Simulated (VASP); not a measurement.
Consider the following.

```
Er
1.0
    1.81560    -3.14471     0.00000
    1.81560     3.14471     0.00000
    0.00000     0.00000     5.70180
Er
2
Direct
  0.35843   0.70766   0.25000
  0.66667   0.33333   0.75000
```

Computed with PBE GGA, VASP's PBE PAW potentials (set 64) (plane waves; VASP). Run with 400 eV cut-off, 9×9×5 Γ-centred mesh, first-order Methfessel-Paxton smearing of 0.10 eV, potentials Er_3.

The 4f electrons are frozen in the core of the lanthanide potential, so 4f levels, which can set the real gap, and their magnetism are missing. Energy and stress use the plane-wave basis of the starting cell.

Task: The ions, cell shape and volume are relaxed. Predict the relaxed structure.

Result: 
```
Er
1.0
    1.78832    -3.09789     0.00000
    1.78964     3.09868     0.00000
    0.00000     0.00000     5.56798
Er
2
Direct
  0.34626   0.68764   0.25000
  0.67884   0.35336   0.75000
```
Space group P6_3/mmc (194), at a tolerance of 0.03 Å.

Task: How do energy and volume change from the first to the last step?

Result: The energy (σ→0) changes by -18.5 meV/atom and the volume by -5.2 %, in 11 ionic steps.

```json
[
 {"step": "1", "E(σ→0) (eV)": "-8.9550", "max force (eV/Å)": "0.181", "pressure (GPa)": "-2.10", "volume (Å³)": "65.11"},
 {"step": "2", "E(σ→0) (eV)": "-8.9818", "max force (eV/Å)": "0.168", "pressure (GPa)": "0.41", "volume (Å³)": "61.16"},
 {"step": "3", "E(σ→0) (eV)": "-8.9821", "max force (eV/Å)": "0.170", "pressure (GPa)": "0.19", "volume (Å³)": "61.51"},
 {"step": "4", "E(σ→0) (eV)": "-8.9852", "max force (eV/Å)": "0.136", "pressure (GPa)": "0.14", "volume (Å³)": "61.54"},
 {"step": "5", "E(σ→0) (eV)": "-8.9877", "max force (eV/Å)": "0.066", "pressure (GPa)": "0.09", "volume (Å³)": "61.61"},
 {"step": "6", "E(σ→0) (eV)": "-8.9902", "max force (eV/Å)": "0.048", "pressure (GPa)": "-0.08", "volume (Å³)": "61.85"},
 {"step": "7", "E(σ→0) (eV)": "-8.9913", "max force (eV/Å)": "0.024", "pressure (GPa)": "-0.29", "volume (Å³)": "62.14"},
 {"step": "8", "E(σ→0) (eV)": "-8.9917", "max force (eV/Å)": "0.004", "pressure (GPa)": "0.17", "volume (Å³)": "61.47"},
 {"step": "9", "E(σ→0) (eV)": "-8.9919", "max force (eV/Å)": "0.011", "pressure (GPa)": "0.03", "volume (Å³)": "61.71"},
 {"step": "10", "E(σ→0) (eV)": "-8.9919", "max force (eV/Å)": "0.012", "pressure (GPa)": "0.01", "volume (Å³)": "61.74"},
 {"step": "11", "E(σ→0) (eV)": "-8.9919", "max force (eV/Å)": "0.004", "pressure (GPa)": "0.00", "volume (Å³)": "61.72"}
]
```

The compound is Er in the hcp structure. In the starting cell atoms are displaced from their ideal sites. This run relaxes it. Symmetry was kept, so distortions that lower it aren't found.
